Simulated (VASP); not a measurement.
# SrCd (Fm-3m) in VASP: notebook

The runs below take SrCd through relaxation of cell and atoms, with r2SCAN.

All numbers are computed with VASP 6.6.1; they aren't measurements. Logs are shortened: lines on timing, memory, paths and dates and some standing lists are left out, and cuts for length are marked.

**1. The cell of the first run**

It takes space group Fm-3m (No. 225, cubic). Conventional cell: a = 6.510 Å, b = 6.510 Å, c = 6.510 Å, α = 90.00°, β = 90.00°, γ = 90.00°. Within 4.3 Å of Sr (site symmetry m-3m) lie 6 Cd at 3.25 Å. Cd (site symmetry m-3m) has 6 Sr at 3.25 Å within 4.3 Å.

**2. Relaxation of cell and atoms, r2SCAN**

Contents of POSCAR:

```
SrCd
1.0
    0.0000000000      3.2550000000      3.2550000000
    3.2550000000      0.0000000000      3.2550000000
    3.2550000000      3.2550000000      0.0000000000
Sr Cd
1 1
Direct
    0.0000000000      0.0000000000      0.0000000000
    0.5000000000      0.5000000000      0.5000000000
```

Contents of INCAR.step1:

```
SYSTEM = SrCd
PREC = Accurate ; ENCUT = 550
ISMEAR = -1 ; SIGMA = 0.05
LREAL = .FALSE. ; LASPH = .TRUE.
NELM = 120 ; GGA = PE
ALGO = Normal ; EDIFF = 1E-5
LWAVE = .TRUE. ; LCHARG = .FALSE.
GGA_COMPAT = .FALSE. ; IBRION = 2
ISIF = 3 ; EDIFFG = -0.005
NELMIN = 4 ; NSW = 100
```

Contents of INCAR.step2:

```
SYSTEM = SrCd
PREC = Accurate ; ENCUT = 550
EDIFF = 1E-7 ; ISMEAR = -1
SIGMA = 0.05 ; LREAL = .FALSE.
LASPH = .TRUE. ; NELM = 120
ALGO = Normal ; ISIF = 3
LWAVE = .FALSE. ; LCHARG = .FALSE.
METAGGA = R2SCAN ; LMIXTAU = .TRUE.
IBRION = 2 ; NSW = 80
EDIFFG = -0.03 ; ISTART = 1
GGA_COMPAT = .FALSE. ; NELMIN = 4
```

Contents of KPOINTS:

```
regular mesh
0
G
  7 7 7
  0 0 0
```

Potentials or basis: VASP PAW PBE potentials, release 64 (Sr_sv, Cd).

Run with:

```
$ cat potpaw_PBE.64/Sr_sv/POTCAR potpaw_PBE.64/Cd/POTCAR > POTCAR
$ cp INCAR.step1 INCAR
$ mpirun -np 1 vasp_std > vasp.out
$ cp INCAR.step2 INCAR
$ mpirun -np 1 vasp_std > vasp.out
```

OUTCAR:

```text
SYSTEM = SrCd
   PREC = Accurate
   ENCUT = 550
   EDIFF = 1E-7
   ISMEAR = -1
   LREAL = .FALSE.
   LASPH = .TRUE.
   NELM = 120
   ISIF = 3
   METAGGA = R2SCAN
   IBRION = 2
   NSW = 80
   EDIFFG = -0.03
   ISTART = 1
   NELMIN = 4

 ion  position               nearest neighbor table
   1  0.000  0.000  0.000-   2 3.25   2 3.25   2 3.25   2 3.25   2 3.25   2 3.25
   2  0.500  0.500  0.500-   1 3.25   1 3.25   1 3.25   1 3.25   1 3.25   1 3.25

  LATTYP: Found a face centered cubic cell.
 ALAT       =     6.5100000000

  Lattice vectors:

 A1 = (   0.0000000000,   3.2550000000,   3.2550000000)
 A2 = (   3.2550000000,   0.0000000000,   3.2550000000)
 A3 = (   3.2550000000,   3.2550000000,   0.0000000000)

Analysis of symmetry for initial positions (statically):
=====================================================================
 Subroutine PRICEL returns:
 Original cell was already a primitive cell.

 Routine SETGRP: Setting up the symmetry group for a
 face centered cubic supercell.

 Subroutine GETGRP returns: Found 48 space group operations
 (whereof 48 operations were pure point group operations)
 out of a pool of 48 trial point group operations.

The static configuration has the point symmetry O_h .

Analysis of symmetry for dynamics (positions and initial velocities):
=====================================================================
 Subroutine PRICEL returns:
 Original cell was already a primitive cell.

 Routine SETGRP: Setting up the symmetry group for a
 face centered cubic supercell.

 Subroutine GETGRP returns: Found 48 space group operations
 (whereof 48 operations were pure point group operations)
 out of a pool of 48 trial point group operations.

The dynamic configuration has the point symmetry O_h .

 Subroutine INISYM returns: Found 48 space group operations
 (whereof 48 operations are pure point group operations),
 and found     1 'primitive' translations

----------------------------------------------------------------------------------------

                                     Primitive cell

  volume of cell :      68.9736

  direct lattice vectors                    reciprocal lattice vectors
     0.000000000  3.255000000  3.255000000    -0.153609831  0.153609831  0.153609831
     3.255000000  0.000000000  3.255000000     0.153609831 -0.153609831  0.153609831
     3.255000000  3.255000000  0.000000000     0.153609831  0.153609831 -0.153609831

  length of vectors
     4.603265146  4.603265146  4.603265146     0.266060032  0.266060032  0.266060032

  position of ions in fractional coordinates (direct lattice)
     0.000000000  0.000000000  0.000000000
     0.500000000  0.500000000  0.500000000
[... 69 lines left out ...]
   LASPH  =      T    aspherical Exc in radial PAW
   ENCUT  =  550.0 eV  40.42 Ry    6.36 a.u.   8.80  8.80  8.80*2*pi/ulx,y,z
   NELM   =    120;   NELMIN=  4; NELMDL=  0     # of ELM steps
   EDIFF  = 0.1E-06   stopping-criterion for ELM
   LREAL  =      F    real-space projection
   EDIFFG = -.3E-01   stopping-criterion for IOM
   NSW    =     80    number of steps for IOM
   IBRION =      2    ionic relax: 0-MD 1-quasi-New 2-CG
   NFREE  =      1    steps in history (QN), initial steepest desc. (CG)
   ISIF   =      3    stress and relaxation
   ISYM   =      2    0-nonsym 1-usesym 2-fastsym
   POTIM  = 0.5000    time-step for ionic-motion
   TEBEG  =    0.0;   TEEND  =   0.0 temperature during run
   PSTRESS=    0.0 pullay stress
   NELECT =      22.0000    total number of electrons
   NUPDOWN=      -1.0000    fix difference up-down
   EMIN   =  10.00;   EMAX   =-10.00  energy-range for DOS
   EFERMI =   0.00;   METHOD = LEGACY
   ISMEAR =    -1;   SIGMA  =   0.05  broadening in eV -4-tet -1-fermi 0-gaus
   EFERMI_NEDOS =   21; number of points for ismear=-14 and -15
   IALGO  =     38    algorithm
   IMIX   =      4    mixing-type and parameters
     AMIX     =   0.40;   BMIX     =  1.00
     AMIX_MAG =   1.60;   BMIX_MAG =  1.00
  volume/ion in A,a.u.               =      34.49       232.73
  Fermi-wavevector in a.u.,A,eV,Ry     =   1.118548  2.113750 17.022933  1.251150
  Thomas-Fermi vector in A             =   2.255180
   LORBIT       =      0    0 simple, 1 ext, 2 COOP (PROOUT), +10 PAW based schemes
   METAGGA = R2SCAN    functional components
   LHFCALC =     F    Hartree Fock is set to
   AEXX    =    0.0000 exact exchange contribution
   IVDW    =     0    specifies the selected vdW correction
   LEPSILON=     F    determine dielectric tensor
   LRPA    =     F    only Hartree local field effects (RPA)
 conjugate gradient relaxation of ions
 non-spin polarized calculation
  energy-cutoff  :      550.00
  volume of cell :       68.97
 maximum number of plane-waves:      2029
   NGX = 17   NGY = 17   NGZ = 17

--------------------------------------- Ionic step        1  -------------------------------------------

 number of electron      21.9999999 magnetization

 Free energy of the ion-electron system (eV)
  ---------------------------------------------------
  ext. energy  EPLUGINS =         0.00000000
  ---------------------------------------------------
  free energy    TOTEN  =       -35.43982572 eV

  energy without entropy =      -35.43092479  energy(sigma->0) =      -35.43537525

------------------------ aborting loop because EDIFF is reached ----------------------------------------

  FORCE on cell =-STRESS in cart. coord.  units (eV):
  Direction    XX          YY          ZZ          XY          YZ          ZX
  --------------------------------------------------------------------------------------
  -------------------------------------------------------------------------------------
  Total        1.4722808      1.4722808      1.4722808      0.0000000     -0.0000000      0.0000000
  in kB       34.1993810     34.1993810     34.1993810      0.0000000     -0.0000000      0.0000000
  external PRESSURE =      34.1993810 kB  Pullay stress =       0.0000000 kB
[... 59 lines left out ...]
--------------------------------------- Ionic step        3  -------------------------------------------

 number of electron      21.9999993 magnetization

 Free energy of the ion-electron system (eV)
  ---------------------------------------------------
  ext. energy  EPLUGINS =         0.00000000
  ---------------------------------------------------
  free energy    TOTEN  =       -35.52542936 eV

  energy without entropy =      -35.51666967  energy(sigma->0) =      -35.52104951

 E-fermi :   1.5057     XC(G=0):  -8.8528

 val. band max:        1.4754258195   @ k =   0.2857   0.2857   0.0000
 cond. band min:       1.6986037109   @ k =  -0.4286   0.2857   0.1429
 fundamental gap:      0.2231778914
 Fermi energy:         1.5057109524

 k-point     1 :       0.0000    0.0000    0.0000
  band No.  band energies     occupation
      1     -36.1312      2.00000
      2     -17.4799      2.00000
      3     -17.4799      2.00000
      4     -17.4799      2.00000
      5      -7.7760      2.00000
      6      -7.7760      2.00000
      7      -7.7073      2.00000
      8      -7.7073      2.00000
      9      -7.7073      2.00000
     10      -4.1196      2.00000
     11       4.3067      0.00000
     12       4.3067      0.00000
     13       4.3067      0.00000
     14       5.3307      0.00000
[... 370 lines left out ...]
  FREE ENERGIE OF THE ION-ELECTRON SYSTEM (eV)
  ---------------------------------------------------
  free  energy   TOTEN  =       -35.5254293579 eV

  energy  without entropy=      -35.5166696665  energy(sigma->0) =      -35.52104951

 reached required accuracy - stopping structural energy minimisation
```

Wall time 4 min (1 thread of Intel Xeon Platinum 8488C (Sapphire Rapids), shared host); peak memory 0.24 GiB.

What came out:

```yaml
Free_energy: -35.5254 eV
Relaxed_volume: 39.00 Å³/atom
Relaxed_cell: a = 4.796 Å, b = 4.796 Å, c = 4.796 Å, α = 60.00°, β = 60.00°, γ = 60.00°
Space_group_after_relaxing_to_0.1_Å: Fm-3m (No. 225)
Energy_gained_by_relaxing: 42.8 meV/atom
Ionic_steps: 3
Pressure_after_relaxing: 0.0 GPa
Band_gap_on_the_k_mesh: zero (bands 11 and 12 overlap by 3.20 eV)
```

The path:
| step | energy change (eV) | largest force (eV/Å) | pressure (GPa) | volume (Å³) |
| --- | --- | --- | --- | --- |
| 1 | 0.0000 | 0.0000 | 3.42 | 68.97 |
| 2 | -0.0841 | 0.0000 | 0.38 | 76.59 |
| 3 | -0.0856 | 0.0000 | -0.03 | 78.01 |

Final structure:
```cif
data_structure
_symmetry_space_group_name_H-M 'P 1'
_symmetry_Int_Tables_number 1
_cell_length_a 4.7961
_cell_length_b 4.7961
_cell_length_c 4.7961
_cell_angle_alpha 60.000
_cell_angle_beta 60.000
_cell_angle_gamma 60.000
_cell_volume 78.01
loop_
_atom_site_label
_atom_site_type_symbol
_atom_site_fract_x
_atom_site_fract_y
_atom_site_fract_z
_atom_site_occupancy
Sr1 Sr 0.00000 0.00000 0.00000 1
Cd1 Cd 0.50000 0.50000 0.50000 1
```

Caveat: the PAW data sets were made with another functional, which shifts forces and pressure a little.

**3. Relaxation of cell and atoms, r2SCAN, target pressure 20 GPa, at which the enthalpy is minimised**

POSCAR is that of step 2.

Contents of INCAR.step1:

```
PREC = Accurate ; ENCUT = 550
ISMEAR = -1 ; SIGMA = 0.05
LREAL = F ; LASPH = T
NELM = 120 ; GGA = PE
ALGO = Normal ; EDIFF = 1E-5
LWAVE = T ; LCHARG = F
GGA_COMPAT = F ; IBRION = 2
ISIF = 3 ; EDIFFG = -0.005
NELMIN = 4 ; NSW = 100
```

Contents of INCAR.step2:

```
PREC = Accurate ; ENCUT = 550
EDIFF = 1E-7 ; ISMEAR = -1
SIGMA = 0.05 ; LREAL = F
LASPH = T ; NELM = 120
ALGO = Normal ; ISIF = 3
LWAVE = F ; LCHARG = F
METAGGA = R2SCAN ; LMIXTAU = T
IBRION = 2 ; NSW = 80
EDIFFG = -0.03 ; PSTRESS = 200.0
ISTART = 1 ; GGA_COMPAT = F
NELMIN = 4
```

Contents of KPOINTS:

```
Automatic mesh
0
Gamma
  7 7 7
```

Potentials or basis: VASP PAW PBE potentials, release 64 (Sr_sv, Cd).

Run with:

```
$ cat potpaw_PBE.64/Sr_sv/POTCAR potpaw_PBE.64/Cd/POTCAR > POTCAR
$ cp INCAR.step1 INCAR
$ mpirun -np 1 vasp_std > vasp.out
$ cp INCAR.step2 INCAR
$ mpirun -np 1 vasp_std > vasp.out
```

Wall time 7.5 min (1 thread of Intel Xeon Platinum 8488C (Sapphire Rapids), shared host); peak memory 0.24 GiB.

The run converged. Its results:

* Free energy: -34.4008 eV
* Relaxed volume: 26.18 Å³/atom
* Relaxed cell: a = 4.199 Å, b = 4.199 Å, c = 4.199 Å, α = 60.00°, β = 60.00°, γ = 60.00°
* Space group after relaxing (to 0.1 Å): Fm-3m (No. 225)
* Energy change on relaxing (the run minimises the enthalpy): +519.5 meV/atom
* Ionic steps: 7
* Pressure after relaxing: 20.0 GPa
* Band gap on the k mesh: zero (bands 11 and 12 overlap by 3.56 eV)

The path:
```csv
step,energy change (eV),largest force (eV/Å),pressure (GPa),volume (Å³)
1,0.0000,0.0000,3.42,68.97
2,4.1627,0.0000,64.28,39.13
3,0.9337,0.0000,18.50,53.24
4,1.0149,0.0000,19.66,52.56
5,1.0521,0.0000,20.19,52.26
6,1.0254,0.0000,19.81,52.47
7,1.0390,0.0000,20.01,52.36
```

Final structure:
```
Sr Cd
1.0
     0.00000    2.96933    2.96933
     2.96933    0.00000    2.96933
     2.96933    2.96933    0.00000
Sr Cd
1 1
Direct
  0.00000 0.00000 0.00000
  0.50000 0.50000 0.50000
```

Levels at points of the mesh, in eV from the Fermi level:
```
           k point  band 8  band 9  band 10  band 11  band 12  band 13  band 14  band 15
(0.00, 0.00, 0.00)   -9.94   -9.94    -6.77     3.21     3.21     3.21     4.93     4.93
```

Caveat: the cell is relaxed towards a set pressure, so the run minimises the enthalpy, not the energy; the volume moved by over 15 % at a fixed basis, so the end points are rough; the PAW data sets were made with another functional, which shifts forces and pressure a little.

(Continued in part 2 of 2.)

The gap in the log of VASP goes by the Fermi energy; the results here count the filled bands.